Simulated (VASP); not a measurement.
Given:

```xyz
3
Lattice="0.0000 2.7174 2.7174 2.7174 0.0000 2.7174 2.7174 2.7174 0.0000" Properties=species:S:1:pos:R:3 pbc="T T T"
Ce     0.0000     0.0000     0.0000
O      1.3587     1.3587     1.3587
O      4.0761     4.0761     4.0761
```

Level of theory: r2SCAN meta-GGA, VASP's PBE PAW potentials (set 64) (plane waves; VASP). Numerical set-up: 600 eV cut-off, 10×10×10 Γ-centred mesh, Gaussian smearing of 0.050 eV, potentials Ce O.

Each row applies one change to this cell, which was relaxed at other settings and keeps the small stress of the first row; at a fixed cut-off the stress holds a Pulay part, so it need not integrate to ΔE exactly. Stress is in GPa, positive when the cell is compressed; gaps are those on the k-mesh, and 0.00 means metallic.

| change | ΔE (meV/atom) | σxx | σyy | σzz | largest shear component, with its sign (GPa) | largest force (eV/Å) | gap (eV) |
|---|---|---|---|---|---|---|---|
| none | 0.0 | 0.05 | 0.05 | 0.05 | 0.00 | 0.000 | 2.19 |
| shear strain γ_xy = +0.5 % with the ions relaxed | 0.1 | 0.06 | 0.06 | 0.05 | -0.28 | 0.004 | 2.19 |
| shear strain γ_xy = -0.5 % with the ions relaxed | 0.1 | 0.06 | 0.06 | 0.06 | 0.28 | 0.003 | 2.19 |
| shear strain γ_xy = +1.0 % with the ions relaxed | 0.2 | 0.08 | 0.08 | 0.06 | -0.56 | 0.005 | 2.19 |
| shear strain γ_xy = -1.0 % with the ions relaxed | 0.2 | 0.08 | 0.08 | 0.06 | 0.56 | 0.001 | 2.19 |
| shear strain γ_xy = +1.5 % with the ions relaxed | 0.5 | 0.10 | 0.10 | 0.07 | -0.84 | 0.000 | 2.18 |
| shear strain γ_xy = -1.5 % with the ions relaxed | 0.5 | 0.11 | 0.11 | 0.07 | 0.84 | 0.000 | 2.18 |
| shear strain γ_xy = +2.0 % with the ions relaxed | 0.9 | 0.15 | 0.15 | 0.09 | -1.12 | 0.000 | 2.18 |
| shear strain γ_xy = -2.0 % with the ions relaxed | 0.9 | 0.15 | 0.15 | 0.09 | 1.12 | 0.000 | 2.18 |
| shear strain γ_xy = +2.5 % with the ions relaxed | 1.5 | 0.20 | 0.20 | 0.10 | -1.40 | 0.000 | 2.18 |
| shear strain γ_xy = -2.5 % with the ions relaxed | 1.5 | 0.20 | 0.20 | 0.10 | 1.40 | 0.000 | 2.18 |
| shear strain γ_xy = +3.0 % with the ions relaxed | 2.1 | 0.26 | 0.26 | 0.13 | -1.69 | 0.000 | 2.18 |
| shear strain γ_xy = -3.0 % with the ions relaxed | 2.1 | 0.26 | 0.26 | 0.13 | 1.69 | 0.000 | 2.18 |

Failed runs are left out, and for metals the shear rows, which the mesh's noise covers.

The compound is CeO2 in the fluorite structure. The run is not spin-polarised, so no magnetic state was tried.
